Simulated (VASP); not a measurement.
An input for Quantum ESPRESSO's pw.x (written as the equivalent of a VASP run, and not itself run):

```
&CONTROL
  calculation = 'vc-relax'
  pseudo_dir = './pseudo'
  outdir = './out'
  tprnfor = .true.
  tstress = .true.
  nstep = 60
  forc_conv_thr = 0.00039
/
&SYSTEM
  ibrav = 0
  nat = 2
  ntyp = 1
  ecutwfc = 72
  occupations = 'smearing'
  smearing = 'methfessel-paxton'
  degauss = 0.00735
  input_dft = 'pz'
/
&ELECTRONS
  conv_thr = 7.3e-08
  electron_maxstep = 100
/
&IONS
/
&CELL
/
ATOMIC_SPECIES
  Sn 118.710 Sn.upf
CELL_PARAMETERS angstrom
    -0.0000000    3.2382291    3.2382291
     3.2382291    0.0000000    3.2382291
     3.2382291    3.2382291    0.0000000
ATOMIC_POSITIONS crystal
  Sn   0.0000000  0.0000000  0.0000000
  Sn   0.2500000  0.2500000  0.2500000
K_POINTS automatic
  9 9 9 0 0 0
```

**Question.** Write the VASP files for the same calculation (LDA).

**Answer.** Several could match; the one computed here: 
INCAR:
```
ISMEAR=1   # Methfessel-Paxton
ISIF=3
IBRION=2   # conjugate gradients
SYSTEM=Sn
LMAXMIX=4   # l cut-off of mixed one-centre charges
EDIFF=1E-6   # SCF stop (eV)
PREC=Accurate
SIGMA=0.1   # width (eV)
NELM=100
LASPH=.True.   # aspherical one-centre terms
EDIFFG=-0.01   # ionic stop
ENCUT=520
LREAL=.False.   # projection in real space or not
LCHARG=.False.
ALGO=Normal
LWAVE=.False.
NSW=60   # most ionic steps
```

**KPOINTS**
```
Regular mesh
0
Gamma
  9 9 9
0 0 0
```

POSCAR:
```
Sn
1.0
  0.0000000000   3.2382291178   3.2382291178
  3.2382291178   0.0000000000   3.2382291178
  3.2382291178   3.2382291178   0.0000000000
Sn
2
Cartesian
  0.0000000000   0.0000000000   0.0000000000
  1.6191145589   1.6191145589   1.6191145589
```

POTCAR, in this order: Sn_d (LDA.64 set). Program: vasp_std.

Limits of the translation: the potentials are each code's own (VASP's PAW set, PseudoDojo norm-conserving files in pw.x), so ENCUT and ecutwfc are chosen apart and not converted; conv_thr bounds pw.x's estimated SCF error, while EDIFF bounds the energy change between steps; forc_conv_thr acts on force components and is met together with etot_conv_thr.

The compound is Sn in the diamond structure, grey tin, stable below 13 °C. It was relaxed first. The start is the result of an earlier pass.
